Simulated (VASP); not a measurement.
Input:

```yaml
crystal:
  lattice:
    - [1.58299, -2.74181, 0.00000]
    - [1.58299, 2.74181, 0.00000]
    - [0.00000, 0.00000, 13.40302]
  atoms:
    - { symbol: W, position: [0.33333, 0.66667, 0.25000] }
    - { symbol: W, position: [0.66667, 0.33333, 0.75000] }
    - { symbol: S, position: [0.33333, 0.66667, 0.86670] }
    - { symbol: S, position: [0.66667, 0.33333, 0.36670] }
    - { symbol: S, position: [0.66667, 0.33333, 0.13330] }
    - { symbol: S, position: [0.33333, 0.66667, 0.63330] }
```

These are MS2 meta-GGA, VASP's PBE PAW potentials (set 64) (plane waves; VASP 6.6.1) values and carry that method's errors. Numerical set-up: 520 eV cut-off, 9×9×2 Γ-centred mesh, tetrahedra with Blöchl corrections, potentials W_sv S.

Unless said otherwise, spin-orbit coupling is left out, though it shifts the bands of the heavy elements here.

Task: Tabulate the total density of states (states/eV per cell) against energy (eV; zero at the valence-band maximum or, without a gap, the Fermi level). Only five empty bands were computed, so the table stops in the lower conduction bands.

Result: 
```
E (eV) | DOS (states/eV)
   -10.00 |  0.00
    -9.78 |  0.00
    -9.67 |  0.00
    -9.45 |  0.00
    -9.23 |  0.00
    -9.01 |  0.00
    -8.90 |  0.00
    -8.68 |  0.00
    -8.46 |  0.00
    -8.25 |  0.00
    -8.14 |  0.00
    -7.92 |  0.00
    -7.70 |  0.00
    -7.48 |  0.00
    -7.37 |  0.00
    -7.15 |  0.04
    -6.93 | ##### 1.97
    -6.82 | ####### 2.47
    -6.60 | ######### 3.37
    -6.38 | ############### 5.82
    -6.17 | ########### 4.33
    -6.06 | ############## 5.32
    -5.84 | ###### 2.44
    -5.62 | ####### 2.83
    -5.40 | ######## 3.13
    -5.29 | ######## 2.97
    -5.07 | ############ 4.62
    -4.85 | ############################## 11.4
    -4.63 | ######## 2.97
    -4.52 | ##### 1.83
    -4.30 | ###### 2.18
    -4.08 | ################# 6.43
    -3.98 | ############################ 10.8
    -3.76 | ############## 5.18
    -3.54 | ######## 3.08
    -3.32 | ######## 2.92
    -3.21 | ########## 3.83
    -2.99 | ###### 2.15
    -2.77 | ###################### 8.32
    -2.55 | #################### 7.67
    -2.44 | ############ 4.48
    -2.22 | ############ 4.37
    -2.00 | ############## 5.31
    -1.78 | ###### 2.12
    -1.68 | ### 1.07
    -1.46 | ######## 3.02
    -1.24 | ################### 7.10
    -1.02 | ########## 3.90
    -0.91 | ######### 3.47
    -0.69 | ###### 2.09
    -0.47 | ### 0.96
    -0.36 | # 0.56
    -0.14 |  0.09
     0.08 |  0.00
     0.30 |  0.00
     0.41 |  0.00
     0.62 |  0.00
     0.84 |  0.00
     1.06 |  0.00
     1.17 |  0.00
     1.39 |  0.00
     1.61 | # 0.31
     1.83 | ####### 2.68
     1.94 | ########### 4.01
     2.16 | ################ 6.15
     2.38 | ################### 7.05
```
Within 2 eV below the valence-band maximum the largest weight inside VASP's projection spheres is W d, then S p.

The compound is WS2 in the 2H layered structure. It was relaxed first, which changed the volume by +10 %.
